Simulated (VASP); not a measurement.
Consider the following.

```yaml
crystal:
  lattice:
    - [4.07239, 0.00000, 0.00000]
    - [0.00000, 4.07239, 0.00000]
    - [0.00000, 0.00000, 4.07239]
  atoms:
    - { symbol: Cs, position: [0.00000, 0.00000, 0.00000] }
    - { symbol: Cl, position: [0.50000, 0.50000, 0.50000] }
```

All values below come from PBEsol GGA, VASP's PBE PAW potentials (set 64) (plane waves; VASP). Run with 400 eV cut-off, 8×8×8 Γ-centred mesh, Gaussian smearing of 0.010 eV, potentials Cs_sv Cl.

Q: The job: CsCl (space group Pm-3m), 2 atoms, PBEsol, optics run with many empty bands, 400 eV, 8×8×8 Γ-centred mesh. Roughly how much core time does it take on a busy server core?

A: About 60 core-seconds (one run on a shared machine, a rough figure). It had 35 irreducible k-points, 36 bands, up to 1245 plane waves and 14 electronic steps.

The structure comes from a measured CsCl entry (Pm-3m) of the Crystallography Open Database, whose conditions weren't checked. It was relaxed first.
